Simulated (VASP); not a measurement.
A cell of Li2Se (antifluorite) near equilibrium:

```
CELL_PARAMETERS angstrom
      0.00000     3.00000     3.00000
      3.00000     0.00000     3.00000
      3.00000     3.00000     0.00000
ATOMIC_POSITIONS crystal
  Li 0.25000 0.25000 0.25000
  Li 0.75000 0.75000 0.75000
  Se 0.00000 0.00000 0.00000
```

Level of theory: PBE GGA, VASP's PBE PAW potentials (set 64) (plane waves; VASP).

```json
[
 {"run": "as it is", "ΔE (meV/atom)": "0.0", "σxx": "0.05", "σyy": "0.05", "σzz": "0.05", "largest shear component, with its sign (GPa)": "0.00", "largest force (eV/Å)": "0.000", "gap (eV)": "2.97"},
 {"run": "after one change", "ΔE (meV/atom)": "1.4", "σxx": "0.07", "σyy": "0.07", "σzz": "0.07", "largest shear component, with its sign (GPa)": "-0.84", "largest force (eV/Å)": "0.000", "gap (eV)": "2.91"}
]
```
Stress is in GPa, positive when the cell is compressed; gaps are those on the k-mesh, and 0.00 means metallic.

Question: What was changed between the two runs?
A) shear strain γ_xy = +3.0 % with the ions relaxed
B) uniaxial strain of +2.0 % along z
C) isotropic strain of -1.0 %
D) isotropic strain of +1.0 %

Answer: A, shear strain γ_xy = +3.0 % with the ions relaxed

The compound is Li2Se in the antifluorite structure. The cell was not relaxed at this level.
